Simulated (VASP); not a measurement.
A convergence study with VASP on CsBr (CsCl type): a few settings are varied, all else stays as given below, so the limit is that of these other settings. The cell's lengths are 1 % over those of the tabulated start and one atom is moved, so it is off equilibrium.

```yaml
crystal:
  lattice:
    - [4.33290, 0.00000, 0.00000]
    - [0.00000, 4.33290, 0.00000]
    - [0.00000, 0.00000, 4.33290]
  atoms:
    - { symbol: Cs, position: [0.00000, 0.00000, 0.00000] }
    - { symbol: Br, position: [0.51399, 0.50000, 0.50000] }
```

The numbers are results of PBE GGA, VASP's PBE PAW potentials (set 64) (plane waves; VASP), not measurements. The last row used: LREAL = Auto, 600 eV cut-off, 5×5×5 Γ-centred mesh, Gaussian smearing of 0.050 eV, potentials Cs_sv Br.

Gaps are read on the run's mesh, which can miss a band edge.

| setting | E (eV/atom) | pressure (GPa) | largest force (eV/Å) | gap on the mesh (eV) | plane waves |
|---|---|---|---|---|---|
| ENCUT = 300, LREAL = .FALSE., PREC = Normal | -3.0083 | 0.55 | 0.045 | 4.399 | 972 |
| ENCUT = 400, LREAL = .FALSE., PREC = Normal | -3.0082 | 0.56 | 0.045 | 4.400 | 1484 |
| ENCUT = 500, LREAL = .FALSE., PREC = Normal | -3.0084 | 0.58 | 0.045 | 4.401 | 2103 |
| ENCUT = 600, LREAL = .FALSE., PREC = Normal | -3.0083 | 0.59 | 0.045 | 4.401 | 2734 |
| ENCUT = 500, LREAL = .FALSE., PREC = Accurate | -3.0084 | 0.58 | 0.045 | 4.401 | 2103 |
| ENCUT = 600, LREAL = .FALSE., PREC = Accurate | -3.0083 | 0.59 | 0.045 | 4.401 | 2734 |
| ENCUT = 300, LREAL = Auto, PREC = Normal | -3.0078 | 0.57 | 0.047 | 4.400 | 972 |
| ENCUT = 400, LREAL = Auto, PREC = Normal | -3.0083 | 0.60 | 0.041 | 4.401 | 1484 |
| ENCUT = 500, LREAL = Auto, PREC = Normal | -3.0086 | 0.54 | 0.043 | 4.401 | 2103 |
| ENCUT = 600, LREAL = Auto, PREC = Normal | -3.0088 | 0.58 | 0.037 | 4.401 | 2734 |
| ENCUT = 300, LREAL = Auto, PREC = Accurate | -3.0087 | 0.56 | 0.045 | 4.399 | 972 |
| ENCUT = 400, LREAL = Auto, PREC = Accurate | -3.0081 | 0.56 | 0.043 | 4.401 | 1484 |
| ENCUT = 500, LREAL = Auto, PREC = Accurate | -3.0084 | 0.59 | 0.046 | 4.401 | 2103 |
| ENCUT = 600, LREAL = Auto, PREC = Accurate | -3.0088 | 0.59 | 0.045 | 4.401 | 2734 |

With LREAL = .FALSE. the largest force is 0.045 eV/Å in every row. With LREAL = Auto (projection in real space) it scatters between 0.037 and 0.047 eV/Å.

Left out are rungs that failed or repeat a setting and relaxations that didn't move; long series are thinned to 24 rows.

The compound is CsBr in the CsCl type structure. The cell was not relaxed at this level, it is distorted from the ideal structure.
